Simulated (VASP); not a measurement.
These are AM05 GGA, VASP's PBE PAW potentials (set 64) (plane waves; VASP) values and carry that method's errors.

VASP input:

### INCAR
```
SYSTEM = Ge
PREC = Accurate; ENCUT = 520; LREAL = .False.
LASPH = .True.; ICHARG = 11
EDIFF = 1E-7; NELM = 100; ALGO = Normal
LMAXMIX = 4
ISMEAR = 0; SIGMA = 0.05
GGA = AM
LWAVE = .False.; LCHARG = .False.; LORBIT = 11
```

**POSCAR**
```
Ge
1.0
  0.0000000000   2.8379189235   2.8379189235
  2.8379189235   0.0000000000   2.8379189235
  2.8379189235   2.8379189235   0.0000000000
Ge
2
Cart
  2.8379189235   2.8379189235   0.0000000000
  1.4189594618   1.4189594618   1.4189594618
```

**KPOINTS**
```
k-points along high-symmetry lines
15
Line-mode
Reciprocal
  0.000000   0.000000   0.000000 ! GAMMA
  0.500000   0.000000   0.500000 ! X

  0.500000   0.000000   0.500000 ! X
  0.625000   0.250000   0.625000 ! U

  0.375000   0.375000   0.750000 ! K
  0.000000   0.000000   0.000000 ! GAMMA

  0.000000   0.000000   0.000000 ! GAMMA
  0.500000   0.500000   0.500000 ! L

  0.500000   0.500000   0.500000 ! L
  0.500000   0.250000   0.750000 ! W

  0.500000   0.250000   0.750000 ! W
  0.500000   0.000000   0.500000 ! X
```

POTCAR, in this order: Ge_d (PBE.64 set). Program: vasp_std. Read from the step before: CHGCAR.

What VASP printed:

File OUTCAR:
```
 ion  position               nearest neighbor table
   1  0.000  0.000  0.000-   2 2.46   2 2.46   2 2.46   2 2.46
   2  0.250  0.250  0.250-   1 2.46   1 2.46   1 2.46   1 2.46
  LATTYP: Found a face centered cubic cell.
 ALAT       =     5.6758378470
 Subroutine PRICEL returns:
 Original cell was already a primitive cell.
 Subroutine GETGRP returns: Found 48 space group operations
The static configuration has the point symmetry T_d .
 The point group associated with its full space group is O_h .
The dynamic configuration has the point symmetry T_d .
 Subroutine INISYM returns: Found 48 space group operations
   k-points           NKPTS =     90   k-points in BZ     NKDIM =     90   number of bands    NBANDS=     18
   number of dos      NEDOS =    301   number of ions     NIONS =      2
   total plane-waves  NPLWV =  27000
   dimension x,y,z NGX =    30 NGY =   30 NGZ =   30
   dimension x,y,z NGXF=    60 NGYF=   60 NGZF=   60
   ions per type =               2
   PREC   = accura    normal or accurate (medium, high low for compatibility)
   ISTART =      0    job   : 0-new  1-cont  2-samecut
   ICHARG =     11    charge: 1-file 2-atom 10-const
   ISPIN  =      1    spin polarized calculation?
   LNONCOLLINEAR =      F non collinear calculations
   LSORBIT =      F    spin-orbit coupling
   INIWAV =      1    electr: 0-lowe 1-rand  2-diag
   ENCUT  =  520.0 eV  38.22 Ry    6.18 a.u.   7.46  7.46  7.46*2*pi/ulx,y,z
   NELM   =    100;   NELMIN=  2; NELMDL= -5     # of ELM steps
   EDIFF  = 0.1E-06   stopping-criterion for ELM
   LREAL  =      F    real-space projection
   NLSPLINE    = F    spline interpolate recip. space projectors
   LMAXMIX     =    4 max onsite mixed and CHGCAR
   VOSKOWN=      0    Vosko Wilk Nusair interpolation
   EDIFFG = 0.1E-05   stopping-criterion for IOM
   NSW    =      0    number of steps for IOM
   NBLOCK =      1;   KBLOCK =      1    inner block; outer block
   IBRION =     -1    ionic relax: 0-MD 1-quasi-New 2-CG
   NFREE  =      0    steps in history (QN), initial steepest desc. (CG)
   ISIF   =      2    stress and relaxation
   ISYM   =      2    0-nonsym 1-usesym 2-fastsym
   TEIN   =    0.0    initial temperature
   TEBEG  =    0.0;   TEEND  =   0.0 temperature during run
   SMASS  =  -3.00    Nose mass-parameter (am)
   PSTRESS=    0.0 pullay stress
   NELECT =      28.0000    total number of electrons
   EFERMI =   0.00;   METHOD = LEGACY
   ISMEAR =     0;   SIGMA  =   0.05  broadening in eV -4-tet -1-fermi 0-gaus
   IALGO  =     38    algorithm
   LDIAG  =      T    sub-space diagonalisation (order eigenvalues)
   IMIX   =      4    mixing-type and parameters
     AMIX     =   0.40;   BMIX     =  1.00
     AMIX_MAG =   1.60;   BMIX_MAG =  1.00
     AMIN     =   0.10
   GGA     = AM    functional components
   VOSKOWN =     0    Vosko Wilk Nusair interpolation
   LHFCALC =     F    Hartree Fock is set to
   LHFONE  =     F    Hartree Fock one center treatment
   AEXX    =    0.0000 exact exchange contribution
   IVDW    =     0    specifies the selected vdW correction
   LEPSILON=     F    determine dielectric tensor
   LRPA    =     F    only Hartree local field effects (RPA)
  energy-cutoff  :      520.00
  volume of cell :       45.71
      direct lattice vectors                 reciprocal lattice vectors
     0.000000000  2.837918924  2.837918924    -0.176185442  0.176185442  0.176185442
     2.837918924  0.000000000  2.837918924     0.176185442 -0.176185442  0.176185442
     2.837918924  2.837918924  0.000000000     0.176185442  0.176185442 -0.176185442
 k-point     1 :   0.0000 0.0000 0.0000  plane waves:    1243
 k-point     2 :   0.0357 0.0000 0.0357  plane waves:    1243
 k-point     3 :   0.0714 0.0000 0.0714  plane waves:    1243
 k-point     4 :   0.1071 0.0000 0.1071  plane waves:    1247
 k-point     5 :   0.1429 0.0000 0.1429  plane waves:    1239
 k-point     6 :   0.1786 0.0000 0.1786  plane waves:    1239
 k-point     7 :   0.2143 0.0000 0.2143  plane waves:    1243
 k-point     8 :   0.2500 0.0000 0.2500  plane waves:    1243
 k-point     9 :   0.2857 0.0000 0.2857  plane waves:    1246
...
```

**OSZICAR**
```
       N       E                     dE             d eps       ncg     rms          rms(c)
DAV:   1     0.161879951837E+03    0.16188E+03   -0.15514E+04  3296   0.424E+03
DAV:   2     0.129114725757E+02   -0.14897E+03   -0.14689E+03  3264   0.533E+02
DAV:   3    -0.686728083173E+01   -0.19779E+02   -0.19358E+02  3538   0.144E+02
DAV:   4    -0.753506485901E+01   -0.66778E+00   -0.66023E+00  3612   0.296E+01
DAV:   5    -0.754858191260E+01   -0.13517E-01   -0.13489E-01  3700   0.419E+00
DAV:   6    -0.754898642391E+01   -0.40451E-03   -0.40443E-03  3664   0.630E-01
DAV:   7    -0.754900188113E+01   -0.15457E-04   -0.15458E-04  3994   0.124E-01
DAV:   8    -0.754900244593E+01   -0.56480E-06   -0.56411E-06  3624   0.205E-02
DAV:   9    -0.754900247920E+01   -0.33262E-07   -0.33294E-07  2960   0.458E-03
   1 F= -.75490025E+01 E0= -.75475149E+01  d E =-.297519E-02
```

**OUTCAR**
```
 val. band max:        4.8202061977   @ k =   0.0000   0.0000   0.0000

 cond. band min:       4.9718349731   @ k =   0.5000   0.5000   0.5000



 k-point     1 :       0.0000    0.0000    0.0000
  band No.  band energies     occupation
      1     -19.9790      2.00000
      2     -19.9790      2.00000
      3     -19.9790      2.00000
      4     -19.9444      2.00000
      5     -19.9444      2.00000
      6     -19.7373      2.00000
      7     -19.7373      2.00000
      8     -19.7373      2.00000
      9     -19.7253      2.00000
     10     -19.7253      2.00000
     11      -7.8785      2.00000
     12       4.7693      1.95308
     13       4.8202      1.41643
     14       4.8202      1.41630
     15       4.8202      1.41630
     16       7.3601      0.00000
     17       7.3601      0.00000
     18       7.3601      0.00000

 k-point     2 :       0.0357    0.0000    0.0357
  band No.  band energies     occupation
      1     -19.9801      2.00000
      2     -19.9794      2.00000
      3     -19.9794      2.00000
      4     -19.9436      2.00000
      5     -19.9419      2.00000
      6     -19.7427      2.00000
      7     -19.7365      2.00000
      8     -19.7365      2.00000
      9     -19.7259      2.00000
     10     -19.7215      2.00000
     11      -7.8578      2.00000
     12       4.1112      2.00000
     13       4.7187      1.99937
     14       4.7187      1.99937
     15       5.4712      0.00000
     16       7.2911      0.00000
     17       7.4878      0.00000
     18       7.4878      0.00000

 k-point     3 :       0.0714    0.0000    0.0714
  band No.  band energies     occupation
      1     -19.9827      2.00000
      2     -19.9809      2.00000
      3     -19.9809      2.00000
      4     -19.9415      2.00000
      5     -19.9354      2.00000
      6     -19.7528      2.00000
      7     -19.7344      2.00000
      8     -19.7344      2.00000
      9     -19.7279      2.00000
     10     -19.7160      2.00000
...
```

The density is held fixed in this step, so its total energy and stress have no physical meaning.

The compound is Ge in the diamond structure. It was relaxed first. The band edges that VASP prints look like an indirect gap, but there is none: 28 electrons fill 14 bands, and bands 13 to 15 are degenerate at Γ. AM05 without spin–orbit coupling thus makes Ge a zero-gap semimetal here, whereas real germanium is a semiconductor.
